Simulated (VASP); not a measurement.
A convergence study with VASP on Re (space group no. 194 when undisturbed): a few settings are varied, all else stays as given below, so the limit is that of these other settings. One atom is moved off its site, so that forces are finite. In a metal, forces from tetrahedra with Blöchl corrections aren't exact derivatives of the energy. Here the force isn't converged either: it still goes from 0.186 to 0.160 eV/Å between the last two meshes.

```yaml
crystal:
  lattice:
    - [1.37310, -2.37828, 0.00000]
    - [1.37310, 2.37828, 0.00000]
    - [0.00000, 0.00000, 4.43770]
  atoms:
    - { symbol: Re, position: [0.33333, 0.66667, 0.26127] }
    - { symbol: Re, position: [0.66667, 0.33333, 0.75000] }
```

Calculation: PBE GGA, VASP's PBE PAW potentials (set 64) (plane waves; VASP). The last row used: 300 eV cut-off, 21×21×11 Γ-centred mesh, tetrahedra with Blöchl corrections, potentials Re.

```csv
setting,E (eV/atom),pressure (GPa),largest force (eV/Å),irreducible k-points
6×6×3 mesh,-12.4338,9.93,0.246,17
7×7×4 mesh,-12.3874,10.40,0.430,28
9×9×5 mesh,-12.3907,10.58,0.211,50
11×11×6 mesh,-12.3882,10.50,0.027,84
13×13×7 mesh,-12.3921,10.35,0.191,126
17×17×9 mesh,-12.3916,10.37,0.186,261
21×21×11 mesh,-12.3913,10.32,0.160,473
```

Left out are rungs that failed or repeat a setting and relaxations that didn't move; long series are thinned to 24 rows.

The structure is a typed Re crystal (space group no. 194). The cell was not relaxed at this level, it is distorted from the ideal structure.
